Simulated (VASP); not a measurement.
These are PBEsol GGA, VASP's PBE PAW potentials (set 64) (plane waves; VASP) values and carry that method's errors. For the first row: Settings: 400 eV cut-off, 8×11×7 Γ-centred mesh, tetrahedra with Blöchl corrections, potentials Mg Zn.

```tsv
system	energy (eV/atom)
MgZn (space group Pmma)	-1.7260
Mg (hcp)	-1.7234
Zn (hcp)	-1.5812
```

The references are the elements' solids at the same level; no temperature or zero-point terms are added.

Problem. What is the formation energy per atom of MgZn?

Solution. The references average (2×(-1.7234) + 2×(-1.5812))/4 = -1.6523 eV, so the formation energy is -1.7260 − (-1.6523) = -0.074 eV/atom.
